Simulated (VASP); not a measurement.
# CBr₂ClF: training a force field on the fly

CBr₂ClF, molecule in box, 5 atoms in the cell. PBE, machine-learned force field trained on the fly; PAW potentials F, C, Cl, Br (PBE set).

## Input

INCAR.step1:
```
SYSTEM = CBr2ClF
PREC = Normal
ENCUT = 400
EDIFF = 1E-5
LREAL = .FALSE.
ALGO = Fast
NELMIN = 4
NELM = 100
ISYM = 0
ISMEAR = 0
SIGMA = 0.05
LWAVE = .FALSE.
LCHARG = .FALSE.
IBRION = 0
ISIF = 2
TEBEG = 300
POTIM = 0.7
RANDOM_SEED = 634239 0 0
MDALGO = 1
ANDERSEN_PROB = 0.1
NSW = 160
ML_LMLFF = .TRUE.
ML_MODE = train
ML_CTIFOR = 1E-6
ML_WTSIF = 1E-10
ML_NMDINT = 1
ML_ICRITERIA = 0
```

INCAR.step2:
```
SYSTEM = CBr2ClF
PREC = Normal
ENCUT = 400
EDIFF = 1E-5
LREAL = .FALSE.
ALGO = Fast
NELMIN = 4
NELM = 100
ISYM = 0
ISMEAR = 0
SIGMA = 0.05
LWAVE = .FALSE.
LCHARG = .FALSE.
IBRION = 0
ISIF = 2
TEBEG = 180
POTIM = 0.7
RANDOM_SEED = 149648 0 0
MDALGO = 3
LANGEVIN_GAMMA = 10 10 10 10
NSW = 2500
TEEND = 375
ML_LMLFF = .TRUE.
ML_MODE = train
ML_CTIFOR = 0.02
ML_WTSIF = 1E-10
ML_NMDINT = 2
```

INCAR.step3:
```
SYSTEM = CBr2ClF
PREC = Normal
ENCUT = 400
EDIFF = 1E-5
LREAL = .FALSE.
ALGO = Fast
NELMIN = 4
NELM = 100
ISYM = 0
ISMEAR = 0
SIGMA = 0.05
LWAVE = .FALSE.
LCHARG = .FALSE.
ML_LMLFF = .TRUE.
ML_MODE = refit
```

INCAR.step4:
```
SYSTEM = CBr2ClF
PREC = Normal
ENCUT = 400
ISYM = 0
ISMEAR = 0
SIGMA = 0.05
LWAVE = .FALSE.
LCHARG = .FALSE.
ML_LMLFF = .TRUE.
ML_MODE = run
NWRITE = 2
IBRION = -1
NSW = 0
```

INCAR.step5:
```
SYSTEM = CBr2ClF
PREC = Normal
ENCUT = 400
EDIFF = 1E-5
LREAL = .FALSE.
ALGO = Fast
NELMIN = 4
NELM = 100
ISYM = 0
ISMEAR = 0
SIGMA = 0.05
LWAVE = .FALSE.
LCHARG = .FALSE.
```

INCAR.step6:
```
SYSTEM = CBr2ClF
PREC = Normal
ENCUT = 400
ISYM = 0
ISMEAR = 0
SIGMA = 0.05
LWAVE = .FALSE.
LCHARG = .FALSE.
ML_LMLFF = .TRUE.
ML_MODE = run
NWRITE = 0
IBRION = 2
NSW = 300
EDIFFG = -2E-4
ISIF = 2
```

INCAR.step9, as INCAR.step6 but for:
```
- IBRION = 2
- NSW = 300
- EDIFFG = -2E-4
- ISIF = 2
+ IBRION = 5
+ NFREE = 2
+ POTIM = 0.01
+ NSW = 1
```

KPOINTS:
```
k-points
0
Gamma
  1 1 1
```

POSCAR.step1:
```
CBr2ClF
1.0
    8.5000000000      0.0000000000      0.0000000000
    0.0000000000      9.0000000000      0.0000000000
    0.0000000000      0.0000000000      9.0000000000
F C Cl Br
1 1 1 2
Direct
    0.6272235300      0.3704611100      0.5315055500
    0.4925529300      0.4416944400      0.5065166600
    0.3727764700      0.4256277700      0.6641722200
    0.3917764700      0.3517500000      0.3358277800
    0.5403764600      0.6482500000      0.4667833300
```

Commands (each step's output is kept before the next begins):
```
cat potpaw_PBE.64/F/POTCAR potpaw_PBE.64/C/POTCAR potpaw_PBE.64/Cl/POTCAR potpaw_PBE.64/Br/POTCAR > POTCAR
cp INCAR.step1 INCAR
cp POSCAR.step1 POSCAR
mpirun -np 4 vasp_gam > vasp.out
cp ML_ABN ../ML_AB
cp CONTCAR POSCAR
cp ../ML_AB ML_AB
cp INCAR.step2 INCAR
mpirun -np 4 vasp_gam > vasp.out
cp ML_ABN ../ML_AB
cp CONTCAR POSCAR
cp ../ML_AB ML_AB
cp INCAR.step3 INCAR
mpirun -np 4 vasp_gam > vasp.out
cp ML_FFN ../ML_FF
cp ../ML_FF ML_FF
rm ML_AB
cp INCAR.step4 INCAR
mpirun -np 4 vasp_gam > vasp.out
cp INCAR.step5 INCAR
mpirun -np 4 vasp_gam > vasp.out
cp INCAR.step6 INCAR
mpirun -np 4 vasp_gam > vasp.out
cp CONTCAR ../POSCAR.min
cp CONTCAR POSCAR
cp INCAR.step5 INCAR
mpirun -np 4 vasp_gam > vasp.out
cp INCAR.step4 INCAR
mpirun -np 4 vasp_gam > vasp.out
cp INCAR.step9 INCAR
mpirun -np 4 vasp_gam > vasp.out
# HESSEMAT: energy, positions and Cartesian Hessian from this step
cp HESSEMAT ../HESSEMAT
```

## Result

- Force error of the fit (eV/Å): 0.026
- Energy error of the fit (eV/atom): 0.0005
- DFT steps: 171

The training runs are MD at 180 to 375 K, 1.9 ps in all.

Between the relaxed minimum and a frame of the training run, the force field gives 0.214 eV and DFT 0.107 eV.

So the force field is off by 0.11 eV there.

ML_LOGFILE.step1:
```
# STATUS This line describes the overall status of each step.
# STATUS
# STATUS nstep ..... MD time step or input structure counter
# STATUS state ..... One-word description of step action
# STATUS             - "accurate"  (1) : Errors are low, force field is used
# STATUS             - "threshold" (2) : Errors exceeded threshold, structure is sampled from ab initio
# STATUS             - "learning"  (3) : Stored configurations are used for training force field
# STATUS             - "critical"  (4) : Errors are high, ab initio sampling and learning is enforced
# STATUS             - "predict"   (5) : Force field is used in prediction mode only, no error checking
# STATUS             - "predfast"  (6) : Prediction mode only, no error checking, no error estimates
# STATUS             - "interval"  (7) : Errors exceeded threshold, but too close to last sampling (ML_NMDINT)
# STATUS is ........ Integer representation of above one-word description (integer in parenthesis)
# STATUS doabin .... Perform ab initio calculation (T/F)
# STATUS iff ....... Force field available (T/F, False after startup hints to possible convergence problems)
[... 34 lines left out ...]
BEEF                  157   2.25102242E-06   2.44727257E-03   1.17930011E-03   1.00000000E-06   6.69909014E-02   4.05906890E-02
BEEF                  158   2.30084628E-06   2.47012194E-03   1.19124983E-03   1.00000000E-06   6.79766490E-02   4.04795187E-02
BEEF                  159   2.38950331E-06   2.52191657E-03   1.21992371E-03   1.00000000E-06   6.60302392E-02   4.00123314E-02
BEEF                  160   2.45432887E-06   2.51715465E-03   1.23917932E-03   1.00000000E-06   6.64676465E-02   3.98495816E-02
ERR                   157   6.03248427E-05   6.73395930E-03   2.60706294E+00
ERR                   158   5.93984486E-05   6.66950278E-03   2.55452850E+00
ERR                   159   6.08553057E-05   6.76536022E-03   2.58901708E+00
ERR                   160   6.00065026E-05   6.71205159E-03   2.54068758E+00
```

ML_LOGFILE.step2:
```
# STATUS This line describes the overall status of each step.
# STATUS
# STATUS nstep ..... MD time step or input structure counter
# STATUS state ..... One-word description of step action
# STATUS             - "accurate"  (1) : Errors are low, force field is used
# STATUS             - "threshold" (2) : Errors exceeded threshold, structure is sampled from ab initio
# STATUS             - "learning"  (3) : Stored configurations are used for training force field
# STATUS             - "critical"  (4) : Errors are high, ab initio sampling and learning is enforced
# STATUS             - "predict"   (5) : Force field is used in prediction mode only, no error checking
# STATUS             - "predfast"  (6) : Prediction mode only, no error checking, no error estimates
# STATUS             - "interval"  (7) : Errors exceeded threshold, but too close to last sampling (ML_NMDINT)
# STATUS is ........ Integer representation of above one-word description (integer in parenthesis)
# STATUS doabin .... Perform ab initio calculation (T/F)
# STATUS iff ....... Force field available (T/F, False after startup hints to possible convergence problems)
[... 32 lines left out ...]
SPRSC                2049       170       170 F         27        27 C         37        34 Cl        26        26 Br        58        52
BEEF                 2497   4.57928449E-05   7.54312968E-03   3.92366080E-03   2.00000000E-02   6.12884194E-02   4.04701126E-02
BEEF                 2498   4.60564782E-05   7.60272033E-03   3.97191521E-03   2.00000000E-02   6.16772273E-02   4.06334713E-02
BEEF                 2499   4.63751891E-05   7.69940420E-03   4.04125646E-03   2.00000000E-02   6.20792391E-02   4.08586332E-02
BEEF                 2500   4.68010952E-05   7.83572555E-03   4.12626021E-03   2.00000000E-02   6.24866605E-02   4.11262310E-02
ERR                     0   5.98372217E-05   6.69920258E-03   2.54311580E+00
ERR                  1977   6.51174222E-05   6.36525249E-03   2.70642717E+00
ERR                  2049   8.90417671E-05   7.04540997E-03   2.63983779E+00
```

ML_LOGFILE.step3:
```
# STATUS This line describes the overall status of each step.
# STATUS
# STATUS nstep ..... MD time step or input structure counter
# STATUS state ..... One-word description of step action
# STATUS             - "accurate"  (1) : Errors are low, force field is used
# STATUS             - "threshold" (2) : Errors exceeded threshold, structure is sampled from ab initio
# STATUS             - "learning"  (3) : Stored configurations are used for training force field
# STATUS             - "critical"  (4) : Errors are high, ab initio sampling and learning is enforced
# STATUS             - "predict"   (5) : Force field is used in prediction mode only, no error checking
# STATUS             - "predfast"  (6) : Prediction mode only, no error checking, no error estimates
# STATUS             - "interval"  (7) : Errors exceeded threshold, but too close to last sampling (ML_NMDINT)
# STATUS is ........ Integer representation of above one-word description (integer in parenthesis)
# STATUS doabin .... Perform ab initio calculation (T/F)
# STATUS iff ....... Force field available (T/F, False after startup hints to possible convergence problems)
[... 20 lines left out ...]
# BEEF bee_ave_stress ... Bayesian error estimate of stresses (average) (kB)
# BEEF              nstep       bee_energy    bee_max_force    bee_ave_force        threshold   bee_max_stress   bee_ave_stress
# BEEF                  2                3                4                5                6                7                8
# SPRSC This line shows the results of sparsification regarding the number
# SPRSC of reference structures and local reference configurations.
# SPRSC
STATUS                  0  learning  3      T      F         0         0
STATUS                  1  accurate  1      F      T         1         1
SPRSC                   0       170       170 F         27        27 C         34        34 Cl        26        26 Br        52        52
ERR                     0   4.61985091E-04   2.62649420E-02   1.03681852E-01
```

Limits: the refit leaves out ML_WTSIF, which the training sets, so it also fits the stress of the vacuum and its force errors grow; set it there too.

VASP 6.6.1 took 227 s on 4 cores (AMD EPYC 9R14 (Zen 4)), a shared host.
